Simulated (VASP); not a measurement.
Output of a VASP run:

OSZICAR:
```
       N       E                     dE             d eps       ncg     rms          rms(c)
DAV:   1    -0.714505355592E+02   -0.71451E+02   -0.37328E-03  4242   0.972E-01    0.230E-01
DAV:   2    -0.714621753068E+02   -0.11640E-01   -0.86521E-02  4166   0.497E+00    0.107E+00
DAV:   3    -0.714499824193E+02    0.12193E-01   -0.57248E-02  4224   0.399E+00    0.210E-01
DAV:   4    -0.714497811679E+02    0.20125E-03   -0.30915E-03  3918   0.907E-01    0.562E-02
DAV:   5    -0.714497547708E+02    0.26397E-04   -0.42790E-04  3500   0.268E-01    0.828E-03
DAV:   6    -0.714497569496E+02   -0.21788E-05   -0.45725E-05  3120   0.554E-02    0.818E-03
DAV:   7    -0.714497577878E+02   -0.83822E-06   -0.11721E-05  2864   0.519E-02    0.702E-03
DAV:   8    -0.714497573764E+02    0.41143E-06   -0.25292E-06  1704   0.320E-02
   1 F= -.71449757E+02 E0= -.71449706E+02  d E =-.153571E-03
```

OUTCAR:
```
------------------------ aborting loop because EDIFF is reached ----------------------------------------
  FORCE on cell =-STRESS in cart. coord.  units (eV):
  Direction    XX          YY          ZZ          XY          YZ          ZX
  --------------------------------------------------------------------------------------
  Total       -4.1809776     -5.6086247     -0.7564078     -0.0000000      0.0000000      0.0000000
  in kB      -19.2661386    -25.8448027     -3.4855624     -0.0000000      0.0000000      0.0000000
  external PRESSURE =     -16.1988345 kB  Pullay stress =       0.0000000 kB
  volume of cell :      347.69
      direct lattice vectors                 reciprocal lattice vectors
     2.894317015  0.000000000  0.000000000     0.345504654  0.000000000  0.000000000
     0.000000000  4.093182181  0.000000000     0.000000000  0.244308696  0.000000000
     0.000000000  0.000000000 29.348544790     0.000000000  0.000000000  0.034073240
 POSITION                                       TOTAL-FORCE (eV/Angst)
 -----------------------------------------------------------------------------------
      1.44716      0.00000      8.46248        -0.000000      0.000000      0.009634
      1.44716      2.04659     10.55973        -0.000000      0.000000      0.017522
      1.44716      0.00000     12.63280        -0.000000      0.000000     -0.008057
      1.44716      2.04659     14.67427        -0.000000      0.000000     -0.000000
      1.44716      0.00000     16.71574        -0.000000      0.000000      0.008057
      1.44716      2.04659     18.78882        -0.000000      0.000000     -0.017522
      1.44716      0.00000     20.88606        -0.000000      0.000000     -0.009634
      0.00000      2.04659      8.62536         0.000000      0.000000      0.020898
      0.00000      0.00000     10.61150        -0.000000      0.000000     -0.020380
      0.00000      2.04659     12.60625        -0.000000      0.000000      0.023534
      0.00000      0.00000     14.67427        -0.000000      0.000000     -0.000000
      0.00000      2.04659     16.74229        -0.000000      0.000000     -0.023534
      0.00000      0.00000     18.73704         0.000000      0.000000      0.020380
      0.00000      2.04659     20.72319        -0.000000     -0.000000     -0.020898
 -----------------------------------------------------------------------------------
    total drift:                               -0.000000     -0.000000      0.000000
  FREE ENERGIE OF THE ION-ELECTRON SYSTEM (eV)
  ---------------------------------------------------
  free  energy   TOTEN  =       -71.4497573764 eV

  energy  without entropy=      -71.4496038049  energy(sigma->0) =      -71.44970619

 total charge

# of ion       s       p       d       tot
------------------------------------------
    1        0.414   0.352   0.000   0.766
    2        0.390   0.411   0.000   0.801
    3        0.384   0.410   0.000   0.794
    4        0.381   0.406   0.000   0.787
    5        0.384   0.410   0.000   0.794
    6        0.390   0.411   0.000   0.801
    7        0.414   0.352   0.000   0.766
    8        0.462   0.420   8.426   9.308
    9        0.469   0.490   8.455   9.414
   10        0.468   0.499   8.463   9.430
   11        0.471   0.502   8.470   9.443
   12        0.468   0.499   8.463   9.430
   13        0.469   0.490   8.455   9.414
   14        0.462   0.420   8.426   9.308
--------------------------------------------------
tot          6.026   6.072  59.158  71.256
```
(Selected blocks of OUTCAR.)

POSCAR:
```
NiAl(110) slab
1
    2.8943170154     0.0000000000     0.0000000000
    0.0000000000     4.0931821814     0.0000000000
    0.0000000000     0.0000000000    29.3485447896
Al Ni
7 7
Direct
  0.5000000000   0.0000000000   0.2883441553
  0.5000000000   0.5000000000   0.3598041008
  0.5000000000   0.0000000000   0.4304405284
  0.5000000000   0.5000000000   0.5000000000
  0.5000000000   0.0000000000   0.5695594716
  0.5000000000   0.5000000000   0.6401958992
  0.5000000000   0.0000000000   0.7116558447
  0.0000000000   0.5000000000   0.2938939060
  0.0000000000   0.0000000000   0.3615683351
  0.0000000000   0.5000000000   0.4295359358
  0.0000000000   0.0000000000   0.5000000000
  1.0000000000   0.5000000000   0.5704640642
  0.0000000000   0.0000000000   0.6384316649
  1.0000000000   0.5000000000   0.7061060940
```

### Question
Write an INCAR and KPOINTS that could have produced this output.

### Answer
Several could match; the one computed here: the input of the run itself, PBE GGA, plane waves, VASP's PBE PAW potentials (set 64).

### INCAR
```
SYSTEM = NiAl(110) slab
PREC = Normal
ENCUT = 400
EDIFF = 1E-6
NELM = 100
ALGO = Normal
LREAL = .FALSE.
LASPH = .TRUE.
ISMEAR = 1
SIGMA = 0.1
GGA = PE
LMAXMIX = 4
LWAVE = .FALSE.
LCHARG = .FALSE.
NELMIN = 4
LDIPOL = .TRUE.
IDIPOL = 3
DIPOL = 0.5 0.5 0.5
LVHAR = .TRUE.
LORBIT = 11
```

File KPOINTS:
```
Automatic mesh
0
Gamma
10 7 1
0 0 0
```

POTCAR, in this order: Al Ni (PBE.64 set). Program: vasp_std. Read from the step before: WAVECAR.

The cell is a thin slab with vacuum, built from NiAl (CsCl type): (110) face. The run is not spin-polarised, so no magnetic state was tried.
